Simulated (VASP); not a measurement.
# Nb6Ru (Pm-3m) in VASP: single point with PBE

Aim: the single point of Nb6Ru with PBE.

All numbers are computed with VASP 6.6.1; they aren't measurements. Logs are shortened: lines on timing, memory, paths and dates and some standing lists are left out, and cuts for length are marked.

## Step 1: The cell of the first run

Symmetry: Pm-3m, No. 221, cubic system. Conventional cell: a = 6.131 Å, b = 6.131 Å, c = 6.131 Å, α = 90.00°, β = 90.00°, γ = 90.00°. Around Nb (site symmetry 4mm) lie 5 Nb at 2.35 to 2.68 Å. Ru (site symmetry m-3m) has 24 Nb at 4.49 Å as nearest neighbours.

The cell was built by a generator and needn't be a form met in nature.

## Step 2: Single point, PBE, collinear spin, typed start (species swapped into the SmB6 type (Pm-3m, No. 221))

The input, INCAR:

```
SYSTEM = Nb6Ru
PREC = Accurate
ENCUT = 520
EDIFF = 1E-7
ISMEAR = 0
SIGMA = 0.1
LREAL = .False.
LASPH = .True.
NELM = 150
ALGO = Normal
ISIF = 2
LWAVE = .False.
LCHARG = .False.
ISPIN = 2
MAGMOM = 1 1 1 1 1 1 1
LORBIT = 11
LMAXMIX = 4
GGA = PE
NBANDS = 59
```

The input, KPOINTS:

```
regular mesh
0
Gamma
  4 4 4
  0 0 0
```

The input, POSCAR:

```
Nb6Ru
1.0
    6.1308095599      0.0000000000      0.0000000000
    0.0000000000      6.1308095599      0.0000000000
    0.0000000000      0.0000000000      6.1308095599
Nb Ru
6 1
Direct
    0.0000000000      0.0000000000      0.3086892282
    0.0000000000      0.0000000000      0.6913107718
    0.3086892282      0.0000000000      0.0000000000
    0.6913107718      0.0000000000      0.0000000000
    0.0000000000      0.3086892282      0.0000000000
    0.0000000000      0.6913107718      0.0000000000
    0.5000000000      0.5000000000      0.5000000000
```

Potentials or basis: VASP PAW PBE potentials, release 64 (Nb_sv, Ru_pv).

Run with:

```console
$ cat potpaw_PBE.64/Nb_sv/POTCAR potpaw_PBE.64/Ru_pv/POTCAR > POTCAR
$ mpirun -np 1 vasp_std > vasp.out
```

OUTCAR:

```text
SYSTEM = Nb6Ru
   PREC = Accurate
   ENCUT = 520
   EDIFF = 1E-7
   ISMEAR = 0
   LREAL = .False.
   LASPH = .True.
   NELM = 150
   ISIF = 2
   ISPIN = 2
   LORBIT = 11
   GGA = PE

 ion  position               nearest neighbor table
   1  0.000  0.000  0.309-   2 2.35   3 2.68   4 2.68   5 2.68   6 2.68
   2  0.000  0.000  0.691-   1 2.35   3 2.68   4 2.68   5 2.68   6 2.68
   3  0.309  0.000  0.000-   4 2.35   2 2.68   1 2.68   5 2.68   6 2.68
   4  0.691  0.000  0.000-   3 2.35   2 2.68   1 2.68   5 2.68   6 2.68
   5  0.000  0.309  0.000-   6 2.35   2 2.68   3 2.68   4 2.68   1 2.68
   6  0.000  0.691  0.000-   5 2.35   2 2.68   3 2.68   4 2.68   1 2.68
   7  0.500  0.500  0.500-

  LATTYP: Found a simple cubic cell.
 ALAT       =     6.1308095599

  Lattice vectors:

 A1 = (   6.1308095599,   0.0000000000,   0.0000000000)
 A2 = (   0.0000000000,   6.1308095599,   0.0000000000)
 A3 = (   0.0000000000,   0.0000000000,   6.1308095599)

Analysis of symmetry for initial positions (statically):
=====================================================================
 Subroutine PRICEL returns:
 Original cell was already a primitive cell.

 Routine SETGRP: Setting up the symmetry group for a
 simple cubic supercell.

 Subroutine GETGRP returns: Found 48 space group operations
 (whereof 48 operations were pure point group operations)
 out of a pool of 48 trial point group operations.

The static configuration has the point symmetry O_h .

Analysis of symmetry for dynamics (positions and initial velocities):
=====================================================================
 Subroutine PRICEL returns:
 Original cell was already a primitive cell.

 Routine SETGRP: Setting up the symmetry group for a
 simple cubic supercell.

 Subroutine GETGRP returns: Found 48 space group operations
 (whereof 48 operations were pure point group operations)
 out of a pool of 48 trial point group operations.

The dynamic configuration has the point symmetry O_h .

Analysis of structural, dynamic, and magnetic symmetry:
=====================================================================
 Subroutine PRICEL returns:
 Original cell was already a primitive cell.

 Routine SETGRP: Setting up the symmetry group for a
 simple cubic supercell.

 Subroutine GETGRP returns: Found 48 space group operations
 (whereof 48 operations were pure point group operations)
 out of a pool of 48 trial point group operations.

The overall configuration has the point symmetry O_h .

 Subroutine INISYM returns: Found 48 space group operations
 (whereof 48 operations are pure point group operations),
 and found     1 'primitive' translations

----------------------------------------------------------------------------------------

                                     Primitive cell

  volume of cell :     230.4377

  direct lattice vectors                    reciprocal lattice vectors
     6.130809560  0.000000000  0.000000000     0.163110596  0.000000000  0.000000000
     0.000000000  6.130809560  0.000000000     0.000000000  0.163110596  0.000000000
     0.000000000  0.000000000  6.130809560     0.000000000  0.000000000  0.163110596

  length of vectors
     6.130809560  6.130809560  6.130809560     0.163110596  0.163110596  0.163110596

  position of ions in fractional coordinates (direct lattice)
     0.000000000  0.000000000  0.308689228
     0.000000000  0.000000000  0.691310772
     0.308689228  0.000000000  0.000000000
     0.691310772  0.000000000  0.000000000
     0.000000000  0.308689228  0.000000000
     0.000000000  0.691310772  0.000000000
     0.500000000  0.500000000  0.500000000

  ion indices of the primitive-cell ions
   primitive index   ion index
                 1           1
                 2           2
                 3           3
                 4           4
[... 36 lines left out ...]
  0.500000  0.250000  0.000000     12.000000
  0.500000  0.500000  0.000000      3.000000
  0.250000  0.250000  0.250000      8.000000
  0.500000  0.250000  0.250000     12.000000
  0.500000  0.500000  0.250000      6.000000
  0.500000  0.500000  0.500000      1.000000
   k-points           NKPTS =     10   k-points in BZ     NKDIM =     10   number of bands    NBANDS=     59
   number of dos      NEDOS =    301   number of ions     NIONS =      7
   total plane-waves  NPLWV = 110592
   dimension x,y,z NGX =    48 NGY =   48 NGZ =   48
   dimension x,y,z NGXF=    96 NGYF=   96 NGZF=   96
   ions per type =               6   1
   NGX,Y,Z   is equivalent  to a cutoff of  13.02, 13.02, 13.02 a.u.
   NGXF,Y,Z  is equivalent  to a cutoff of  26.03, 26.03, 26.03 a.u.
 SYSTEM =  Nb6Ru
   PREC   = accura    normal or accurate (medium, high low for compatibility)
   ISTART =      0    job   : 0-new  1-cont  2-samecut
   ICHARG =      2    charge: 1-file 2-atom 10-const
   ISPIN  =      2    spin polarized calculation?
   LNONCOLLINEAR =      F non collinear calculations
   LSORBIT =      F    spin-orbit coupling
   LASPH  =      T    aspherical Exc in radial PAW
   ENCUT  =  520.0 eV  38.22 Ry    6.18 a.u.  11.40 11.40 11.40*2*pi/ulx,y,z
   NELM   =    150;   NELMIN=  2; NELMDL= -5     # of ELM steps
   EDIFF  = 0.1E-06   stopping-criterion for ELM
   LREAL  =      F    real-space projection
   EDIFFG = 0.1E-05   stopping-criterion for IOM
   NSW    =      0    number of steps for IOM
   IBRION =     -1    ionic relax: 0-MD 1-quasi-New 2-CG
   NFREE  =      0    steps in history (QN), initial steepest desc. (CG)
   ISIF   =      2    stress and relaxation
   ISYM   =      2    0-nonsym 1-usesym 2-fastsym
   POTIM  = 0.5000    time-step for ionic-motion
   TEBEG  =    0.0;   TEEND  =   0.0 temperature during run
   PSTRESS=    0.0 pullay stress
   NELECT =      92.0000    total number of electrons
   NUPDOWN=      -1.0000    fix difference up-down
   EMIN   =  10.00;   EMAX   =-10.00  energy-range for DOS
   EFERMI =   0.00;   METHOD = LEGACY
   ISMEAR =     0;   SIGMA  =   0.10  broadening in eV -4-tet -1-fermi 0-gaus
   EFERMI_NEDOS =   21; number of points for ismear=-14 and -15
   IALGO  =     38    algorithm
   IMIX   =      4    mixing-type and parameters
     AMIX     =   0.40;   BMIX     =  1.00
     AMIX_MAG =   1.60;   BMIX_MAG =  1.00
  volume/ion in A,a.u.               =      32.92       222.15
  Fermi-wavevector in a.u.,A,eV,Ry     =   1.205460  2.277990 19.771099  1.453135
  Thomas-Fermi vector in A             =   2.341156
   LORBIT       =     11    0 simple, 1 ext, 2 COOP (PROOUT), +10 PAW based schemes
   GGA     = PE    functional components
   LHFCALC =     F    Hartree Fock is set to
   AEXX    =    0.0000 exact exchange contribution
   IVDW    =     0    specifies the selected vdW correction
   LEPSILON=     F    determine dielectric tensor
   LRPA    =     F    only Hartree local field effects (RPA)
 spin polarized calculation
 Gauss-broadening in eV      SIGMA  =   0.10
  energy-cutoff  :      520.00
  volume of cell :      230.44
 maximum number of plane-waves:      6238
 NGX is ok and might be reduce to    48
   NGX = 23   NGY = 23   NGZ = 23

 number of electron      92.0000007 magnetization       0.0073017

 Free energy of the ion-electron system (eV)
  ---------------------------------------------------
  ext. energy  EPLUGINS =         0.00000000
  ---------------------------------------------------
  free energy    TOTEN  =       -48.76512983 eV

  energy without entropy =      -48.64050906  energy(sigma->0) =      -48.70281945

 E-fermi :   3.9773     XC(G=0):  -8.9669

 val. band max:        3.9640027653   @ k =   0.5000   0.0000   0.0000
 cond. band min:       3.9861787979   @ k =   0.2500   0.0000   0.0000
 fundamental gap:      0.0221760326
 Fermi energy:         3.9772646385

 spin component 1

 k-point     1 :       0.0000    0.0000    0.0000
  band No.  band energies     occupation
      1     -50.8823      1.00000
      2     -50.5757      1.00000
      3     -50.5757      1.00000
      4     -50.2698      1.00000
      5     -50.2698      1.00000
      6     -50.2698      1.00000
[... 599 lines left out ...]
     57       6.0312      0.00000
     58       6.0312      0.00000
 Fermi energy:         3.9772646385

 spin component 2

 k-point     1 :       0.0000    0.0000    0.0000
  band No.  band energies     occupation
      1     -50.8817      1.00000
      2     -50.5751      1.00000
      3     -50.5751      1.00000
      4     -50.2693      1.00000
      5     -50.2693      1.00000
      6     -50.2693      1.00000
[... 599 lines left out ...]
     57       6.0318      0.00000
     58       6.0318      0.00000
 [bands above 58 left out]

------------------------ aborting loop because EDIFF is reached ----------------------------------------

  FORCE on cell =-STRESS in cart. coord.  units (eV):
  Direction    XX          YY          ZZ          XY          YZ          ZX
  --------------------------------------------------------------------------------------
  -------------------------------------------------------------------------------------
  Total       -0.1252951     -0.1252951     -0.1252951     -0.0000000     -0.0000000      0.0000000
  in kB       -0.8711466     -0.8711466     -0.8711466     -0.0000000     -0.0000000      0.0000000
  external PRESSURE =      -0.8711466 kB  Pullay stress =       0.0000000 kB

 VOLUME and BASIS-vectors are now :
 -----------------------------------------------------------------------------
  energy-cutoff  :      520.00
  volume of cell :      230.44
      direct lattice vectors                 reciprocal lattice vectors
     6.130809560  0.000000000  0.000000000     0.163110596  0.000000000  0.000000000
     0.000000000  6.130809560  0.000000000     0.000000000  0.163110596  0.000000000
     0.000000000  0.000000000  6.130809560     0.000000000  0.000000000  0.163110596

 POSITION                                       TOTAL-FORCE (eV/Angst)
 -----------------------------------------------------------------------------------
      0.00000      0.00000      1.89251        -0.000000     -0.000000     -0.045836
      0.00000      0.00000      4.23829         0.000000      0.000000      0.045836
      1.89251      0.00000      0.00000        -0.045836     -0.000000      0.000000
      4.23829      0.00000      0.00000         0.045836      0.000000     -0.000000
      0.00000      1.89251      0.00000         0.000000     -0.045836      0.000000
      0.00000      4.23829      0.00000         0.000000      0.045836     -0.000000
      3.06540      3.06540      3.06540         0.000000      0.000000      0.000000
 -----------------------------------------------------------------------------------
    total drift:                                0.000000     -0.000000      0.000000

  FREE ENERGIE OF THE ION-ELECTRON SYSTEM (eV)
  ---------------------------------------------------
  free  energy   TOTEN  =       -48.7651298323 eV

  energy  without entropy=      -48.6405090635  energy(sigma->0) =      -48.70281945

 total charge

# of ion       s       p       d       tot
------------------------------------------
    1        2.240   5.930   2.789  10.960
    2        2.240   5.930   2.789  10.960
    3        2.240   5.930   2.789  10.960
    4        2.240   5.930   2.789  10.960
    5        2.240   5.930   2.789  10.960
    6        2.240   5.930   2.789  10.960
    7        0.135   5.985   6.013  12.133
--------------------------------------------------
tot         13.577  41.567  22.747  77.892

 magnetization (x)

# of ion       s       p       d       tot
------------------------------------------
    1        0.000   0.000   0.001   0.001
    2        0.000   0.000   0.001   0.001
    3        0.000   0.000   0.001   0.001
    4        0.000   0.000   0.001   0.001
    5        0.000   0.000   0.001   0.001
    6        0.000   0.000   0.001   0.001
    7        0.000   0.000  -0.002  -0.002
--------------------------------------------------
tot          0.000   0.000   0.003   0.004
```

It took 7.6 min on 1 thread of Intel Xeon 6975P-C (Granite Rapids), shared host; peak memory 0.53 GiB.

What came out:

```
Free energy                                           : -48.7651 eV
Pressure                                              : -0.1 GPa
Largest force                                         : 0.046 eV/Å
Band gap on the k mesh                                : none (metal or under the smearing width)
Net moment                                            : 0.01 μB per cell
Valence electrons inside the program's atomic spheres : Nb 10.96; Ru 12.13
```

Forces in eV/Å, atoms in the order of the input:
```
Nb   0.000  0.000 -0.046
Nb   0.000  0.000  0.046
Nb  -0.046  0.000  0.000
Nb   0.046  0.000  0.000
Nb   0.000 -0.046  0.000
Nb   0.000  0.046  0.000
Ru   0.000  0.000  0.000
```

Levels at points of the mesh, in eV from the Fermi level:
Spin up:
```
           k point  band 44  band 45  band 46  band 47  band 48  band 49
(0.00, 0.00, 0.00)    -0.09    -0.03    -0.03     0.53     0.53     0.53
(0.50, 0.00, 0.00)    -0.09    -0.07    -0.01     0.01     0.01     0.55
(0.50, 0.50, 0.00)    -0.33    -0.26    -0.14    -0.12     0.07     0.11
(0.50, 0.50, 0.50)    -0.02    -0.02    -0.02     0.18     0.18     0.18
```
Spin down:
```tsv
k point	band 44	band 45	band 46	band 47	band 48	band 49
(0.00, 0.00, 0.00)	-0.08	-0.03	-0.03	0.53	0.53	0.53
(0.50, 0.00, 0.00)	-0.09	-0.07	-0.01	0.01	0.01	0.55
(0.50, 0.50, 0.00)	-0.33	-0.26	-0.14	-0.12	0.07	0.11
(0.50, 0.50, 0.50)	-0.02	-0.02	-0.02	0.18	0.18	0.18
```
